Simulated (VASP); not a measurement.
# K2FeO2 (C2/m) in VASP: single point with LDA+U

Aim: the single point of K2FeO2 with LDA+U.

All numbers are computed with VASP 6.6.1; they aren't measurements. Logs are shortened: lines on timing, memory, paths and dates and some standing lists are left out, and cuts for length are marked.

## Step 1: The cell of the first run

It takes space group C2/m (No. 12, monoclinic). The conventional cell has a = 8.251 Å, b = 3.640 Å, c = 6.718 Å, α = 90.00°, β = 103.22°, γ = 90.00°. Within 3.3 Å of K (site symmetry m) lie 4 O at 2.52 to 2.56 Å and 3 K at 3.06 to 3.16 Å and 1 Fe at 3.17 Å. Within 3.3 Å of Fe (site symmetry 2/m) lie 4 O at 2.52 Å and 2 K at 3.17 Å. O (site symmetry m) has 4 K at 2.52 to 2.56 Å and 2 Fe at 2.52 Å within 3.3 Å.

## Step 2: Single point, LDA+U, non-collinear spin, typed start, spin-orbit coupling

The input, INCAR:

```
SYSTEM = K2FeO2
PREC = Accurate
ENCUT = 520
EDIFF = 1E-7
ISMEAR = -1
SIGMA = 0.01
LREAL = .FALSE.
LASPH = .TRUE.
NELM = 150
ALGO = Normal
ISIF = 2
LWAVE = .FALSE.
LCHARG = .FALSE.
LNONCOLLINEAR = .TRUE.
MAGMOM = 0 0 0 0 0 0 3.63 0 0 0 0 0 0 0 0
LORBIT = 11
LSORBIT = .TRUE.
GGA_COMPAT = .FALSE.
LORBMOM = .TRUE.
LMAXMIX = 4
LDAU = .TRUE.
LDAUTYPE = 2
LDAUL = -1 2 -1
LDAUU = 0 4.5 0
LDAUJ = 0 0 0
LDAUPRINT = 1
GGA = CA
NBANDS = 53
```

The input, KPOINTS:

```
regular mesh
0
G
  5 5 3
  0 0 0
```

The input, POSCAR:

```
K2FeO2
1.0
    4.1253070000     -1.8199110000      0.0000000000
    4.1253070000      1.8199110000      0.0000000000
   -1.5358880000      0.0000000000      6.5396100000
K Fe O
2 1 2
Direct
    0.1720080000      0.1720080000      0.6466160000
    0.8279920000      0.8279920000      0.3533840000
    0.5000000000      0.5000000000      0.0000000000
    0.1054550000      0.1054550000      0.2568300000
    0.8945450000      0.8945450000      0.7431700000
```

Potentials or basis: VASP PAW LDA potentials, release 64 (K_sv, Fe, O).

Launch:

```console
$ cat potpaw_LDA.64/K_sv/POTCAR potpaw_LDA.64/Fe/POTCAR potpaw_LDA.64/O/POTCAR > POTCAR
$ mpirun -np 1 vasp_ncl > vasp.out
```

OUTCAR:

```text
SYSTEM = K2FeO2
   PREC = Accurate
   ENCUT = 520
   EDIFF = 1E-7
   ISMEAR = -1
   LREAL = .FALSE.
   LASPH = .TRUE.
   NELM = 150
   ISIF = 2
   LNONCOLLINEAR = .TRUE.
   LORBIT = 11
   LSORBIT = .TRUE.
   GGA = CA

 ion  position               nearest neighbor table
   1  0.172  0.172  0.647-   5 2.52   4 2.55   5 2.56   5 2.56   2 3.06   2 3.16   2 3.16   3 3.17

   2  0.828  0.828  0.353-   4 2.52   5 2.55   4 2.56   4 2.56   1 3.06   1 3.16   1 3.16   3 3.17

   3  0.500  0.500  0.000-   4 2.52   4 2.52   5 2.52   5 2.52   1 3.17   2 3.17
   4  0.105  0.105  0.257-   2 2.52   3 2.52   3 2.52   1 2.55   2 2.56   2 2.56
   5  0.895  0.895  0.743-   1 2.52   3 2.52   3 2.52   2 2.55   1 2.56   1 2.56

  LATTYP: Found a base centered monoclinic cell.
 ALAT       =     8.2506140000
 B/A-ratio  =     0.4411577126
 C/A-ratio  =     0.8141876450
 COS(beta)  =    -0.2286381882

  Lattice vectors:

 A1 = (   4.1253070000,  -1.8199110000,   0.0000000000)
 A2 = (   4.1253070000,   1.8199110000,   0.0000000000)
 A3 = (  -1.5358880000,   0.0000000000,   6.5396100000)

Analysis of symmetry for initial positions (statically):
=====================================================================
 Subroutine PRICEL returns:
 Original cell was already a primitive cell.

 Routine SETGRP: Setting up the symmetry group for a
 base centered monoclinic supercell.

 Subroutine GETGRP returns: Found  4 space group operations
 (whereof  4 operations were pure point group operations)
 out of a pool of  4 trial point group operations.

The static configuration has the point symmetry C_2h.

Analysis of symmetry for dynamics (positions and initial velocities):
=====================================================================
 Subroutine PRICEL returns:
 Original cell was already a primitive cell.

 Routine SETGRP: Setting up the symmetry group for a
 base centered monoclinic supercell.

 Subroutine GETGRP returns: Found  4 space group operations
 (whereof  4 operations were pure point group operations)
 out of a pool of  4 trial point group operations.

The dynamic configuration has the point symmetry C_2h.

Analysis of structural, dynamic, and magnetic symmetry:
=====================================================================
 Subroutine PRICEL returns:
 Original cell was already a primitive cell.

 Routine SETGRP: Setting up the symmetry group for a
 base centered monoclinic supercell.

 Subroutine GETGRP returns: Found  2 space group operations
 (whereof  2 operations were pure point group operations)
 out of a pool of  4 trial point group operations.

The overall configuration has the point symmetry S_2 .

 Subroutine INISYM returns: Found  2 space group operations
 (whereof  2 operations are pure point group operations),
 and found     1 'primitive' translations

----------------------------------------------------------------------------------------

                                     Primitive cell

  volume of cell :      98.1947

  direct lattice vectors                    reciprocal lattice vectors
     4.125307000 -1.819911000  0.000000000     0.121203101 -0.274738710  0.028465671
     4.125307000  1.819911000  0.000000000     0.121203101  0.274738710  0.028465671
    -1.535888000  0.000000000  6.539610000     0.000000000  0.000000000  0.152914318

  length of vectors
     4.508906064  4.508906064  6.717547983     0.301631969  0.301631969  0.152914318

  position of ions in fractional coordinates (direct lattice)
     0.172008000  0.172008000  0.646616000
     0.827992000  0.827992000  0.353384000
     0.500000000  0.500000000  0.000000000
     0.105455000  0.105455000  0.256830000
     0.894545000  0.894545000  0.743170000

  ion indices of the primitive-cell ions
   primitive index   ion index
                 1           1
                 2           2
                 3           3
                 4           4
                 5           5

----------------------------------------------------------------------------------------

 KPOINTS: regular mesh

Automatic generation of k-mesh.
 Grid dimensions read from file:
 generate k-points for:    5    5    3

 Generating k-lattice:

  Cartesian coordinates                     Fractional coordinates (reciprocal lattice)
     0.024240620 -0.054947742  0.005693134     0.200000000  0.000000000 -0.000000000
     0.024240620  0.054947742  0.005693134     0.000000000  0.200000000 -0.000000000
[... 147 lines left out ...]
  o =  0.9593  v =  0.0217 -0.0126 -0.0002  0.0006  0.0002  0.0285 -0.0021 -0.0002  0.0005  0.0002      0.0000 -0.0000  0.2361 -0.6214 -0.2655  0.0000  0.0000  0.2424 -0.6020 -0.2552
  o =  0.9607  v = -0.6902  0.1919 -0.0000  0.0000  0.0000 -0.6675  0.1988 -0.0000  0.0000  0.0000      0.0000  0.0000 -0.0035 -0.0267 -0.0213  0.0000 -0.0000  0.0058 -0.0194 -0.0093
  o =  0.9633  v =  0.0069  0.0014  0.0005  0.0001  0.0002  0.0142  0.0034  0.0004  0.0001  0.0002      0.0000 -0.0000 -0.6328 -0.1048 -0.3177  0.0000  0.0000 -0.6136 -0.1133 -0.3131
  o =  0.9831  v =  0.1923  0.6899 -0.0000 -0.0000 -0.0000  0.1984  0.6690 -0.0000 -0.0000  0.0000      0.0000  0.0000  0.0056  0.0061  0.0067 -0.0000 -0.0000  0.0035 -0.0054 -0.0014

 number of electron      38.0000003 magnetization       3.9955270     -0.0001186      0.1091940

 Free energy of the ion-electron system (eV)
  ---------------------------------------------------
  ext. energy  EPLUGINS =         0.00000000
  ---------------------------------------------------
  free energy    TOTEN  =       -23.43807378 eV

  energy without entropy =      -23.43807378  energy(sigma->0) =      -23.43807378

 E-fermi :  -0.1154     XC(G=0):  -9.3428

 val. band max:       -0.3346996659   @ k =  -0.4000  -0.4000   0.3333
 cond. band min:       0.8735504076   @ k =   0.0000   0.0000   0.0000
 fundamental gap:      1.2082500735
 Fermi energy:        -0.1153698137

 k-point     1 :       0.0000    0.0000    0.0000
  band No.  band energies     occupation
      1     -28.2292      1.00000
      2     -28.2263      1.00000
      3     -27.9509      1.00000
      4     -27.9485      1.00000
      5     -15.2361      1.00000
      6     -15.1163      1.00000
[... 1261 lines left out ...]
     49       6.6197      0.00000
     50       6.8915      0.00000

 [... further k-points ...]

 [bands above 50 left out]

------------------------ aborting loop because EDIFF is reached ----------------------------------------

  FORCE on cell =-STRESS in cart. coord.  units (eV):
  Direction    XX          YY          ZZ          XY          YZ          ZX
  --------------------------------------------------------------------------------------
  -------------------------------------------------------------------------------------
  Total        1.3544864     -9.9231329     -6.3014051     -0.0000015     -0.0000026     -1.9045606
  in kB       22.1002394   -161.9090483   -102.8157659     -0.0000249     -0.0000418    -31.0754274
  external PRESSURE =     -80.8748583 kB  Pullay stress =       0.0000000 kB

 VOLUME and BASIS-vectors are now :
 -----------------------------------------------------------------------------
  energy-cutoff  :      520.00
  volume of cell :       98.19
      direct lattice vectors                 reciprocal lattice vectors
     4.125307000 -1.819911000  0.000000000     0.121203101 -0.274738710  0.028465671
     4.125307000  1.819911000  0.000000000     0.121203101  0.274738710  0.028465671
    -1.535888000  0.000000000  6.539610000     0.000000000  0.000000000  0.152914318

 POSITION                                       TOTAL-FORCE (eV/Angst)
 -----------------------------------------------------------------------------------
      0.42604      0.00000      4.22862         0.044454      0.000000      0.177134
      6.28868      0.00000      2.31099        -0.044454     -0.000000     -0.177134
      4.12531      0.00000      0.00000        -0.000000      0.000000      0.000000
      0.47561      0.00000      1.67957        -0.451999     -0.000001     -2.564667
      6.23912      0.00000      4.86004         0.451999      0.000001      2.564667
 -----------------------------------------------------------------------------------
    total drift:                                0.000000     -0.000000      0.000000

  FREE ENERGIE OF THE ION-ELECTRON SYSTEM (eV)
  ---------------------------------------------------
  free  energy   TOTEN  =       -23.4380737772 eV

  energy  without entropy=      -23.4380737772  energy(sigma->0) =      -23.43807378

 orbital moment (x)

 # of ion     p       d       tot
 ----------------------------------------
  1        -0.000  -0.000  -0.000
  2        -0.000  -0.000  -0.000
  3        -0.000   0.054   0.053
  4         0.001   0.000   0.001
  5         0.001   0.000   0.001
 ----------------------------------------
            0.002   0.054   0.056

 orbital moment (y)

 # of ion     p       d       tot
 ----------------------------------------
  1        -0.000   0.000  -0.000
  2        -0.000   0.000  -0.000
  3         0.000  -0.000  -0.000
  4        -0.000   0.000  -0.000
  5        -0.000   0.000  -0.000
 ----------------------------------------
           -0.000  -0.000  -0.000

 orbital moment (z)

 # of ion     p       d       tot
 ----------------------------------------
  1         0.000   0.000   0.000
  2         0.000   0.000   0.000
  3         0.000   0.109   0.109
  4         0.000   0.000   0.000
  5         0.000   0.000   0.000
 ----------------------------------------
            0.000   0.109   0.110

 Spin-Orbit-Coupling matrix elements

 Ion:    1  E_soc:     -0.0087610
 l=   1
     0.0000000    -0.0014557    -0.0014624
    -0.0014557     0.0000000    -0.0014617
    -0.0014624    -0.0014617     0.0000000
 l=   2
     0.0000000    -0.0000001     0.0000000    -0.0000000    -0.0000003
    -0.0000001     0.0000000    -0.0000001    -0.0000000    -0.0000000
     0.0000000    -0.0000001     0.0000000    -0.0000002     0.0000000
    -0.0000000    -0.0000000    -0.0000002     0.0000000    -0.0000000
    -0.0000003    -0.0000000     0.0000000    -0.0000000     0.0000000
 l=   3
     0.0000000     0.0000000     0.0000000     0.0000000     0.0000000     0.0000000     0.0000000
     0.0000000     0.0000000     0.0000000     0.0000000     0.0000000     0.0000000     0.0000000
     0.0000000     0.0000000     0.0000000     0.0000000     0.0000000     0.0000000     0.0000000
     0.0000000     0.0000000     0.0000000     0.0000000     0.0000000     0.0000000     0.0000000
[... 69 lines left out ...]
 l=   2
     0.0000000     0.0000000     0.0000000     0.0000000     0.0000000
     0.0000000     0.0000000     0.0000000     0.0000000     0.0000000
     0.0000000     0.0000000     0.0000000     0.0000000     0.0000000
     0.0000000     0.0000000     0.0000000     0.0000000     0.0000000
     0.0000000     0.0000000     0.0000000     0.0000000     0.0000000
 l=   3
     0.0000000     0.0000000     0.0000000     0.0000000     0.0000000     0.0000000     0.0000000
     0.0000000     0.0000000     0.0000000     0.0000000     0.0000000     0.0000000     0.0000000
     0.0000000     0.0000000     0.0000000     0.0000000     0.0000000     0.0000000     0.0000000
     0.0000000     0.0000000     0.0000000     0.0000000     0.0000000     0.0000000     0.0000000
     0.0000000     0.0000000     0.0000000     0.0000000     0.0000000     0.0000000     0.0000000
     0.0000000     0.0000000     0.0000000     0.0000000     0.0000000     0.0000000     0.0000000
     0.0000000     0.0000000     0.0000000     0.0000000     0.0000000     0.0000000     0.0000000

 total charge

# of ion       s       p       d       tot
------------------------------------------
    1        1.970   5.577   0.070   7.617
    2        1.970   5.577   0.070   7.617
    3        0.293   0.153   5.935   6.381
    4        1.555   3.283   0.000   4.838
    5        1.555   3.283   0.000   4.838
--------------------------------------------------
tot          7.344  17.872   6.075  31.291

 magnetization (x)

# of ion       s       p       d       tot
------------------------------------------
    1       -0.000   0.001   0.001   0.002
    2       -0.000   0.001   0.001   0.002
    3        0.029   0.012   3.675   3.716
    4        0.003   0.070   0.000   0.073
    5        0.003   0.070   0.000   0.073
--------------------------------------------------
tot          0.034   0.154   3.677   3.865

 magnetization (y)

# of ion       s       p       d       tot
------------------------------------------
    1       -0.000  -0.000  -0.000  -0.000
    2       -0.000  -0.000  -0.000  -0.000
    3       -0.000  -0.000  -0.000  -0.000
    4       -0.000  -0.000   0.000  -0.000
    5       -0.000  -0.000   0.000  -0.000
--------------------------------------------------
tot         -0.000  -0.000  -0.000  -0.000

 magnetization (z)

# of ion       s       p       d       tot
------------------------------------------
    1        0.000   0.000   0.000   0.000
    2        0.000   0.000   0.000   0.000
    3        0.001   0.000   0.100   0.102
    4        0.000   0.002   0.000   0.002
    5        0.000   0.002   0.000   0.002
--------------------------------------------------
tot          0.001   0.004   0.100   0.106
```

Run time: 83 min. Hardware: 1 thread of AMD EPYC 7R13, shared host; peak memory 0.57 GiB.

What came out:

```
Free energy                                           : -23.4381 eV
Pressure                                              : -8.1 GPa
Largest force                                         : 2.604 eV/Å
Net moment                                            : 4.00 μB per cell
Valence electrons inside the program's atomic spheres : K 7.62; Fe 6.38; O 4.84
```

Forces on the atoms (eV/Å):
```
K    0.044  0.000  0.177
K   -0.044  0.000 -0.177
Fe   0.000  0.000  0.000
O   -0.452  0.000 -2.565
O    0.452  0.000  2.565
```

Moments on the atoms (μB; x, y, z):
```
K   0.00 0.00 0.00
K   0.00 0.00 0.00
Fe  3.72 0.00 0.10
O   0.07 0.00 0.00
O   0.07 0.00 0.00
```

Caveat: the k points lie up to 0.38 Å⁻¹ apart; a cell with one magnetic atom can't hold antiferromagnetic order, which such compounds often take; forces of over 1 eV/Å act on the atoms, so gaps and moduli don't describe the material at rest. The state reached can hang on the start; a lower one may exist.
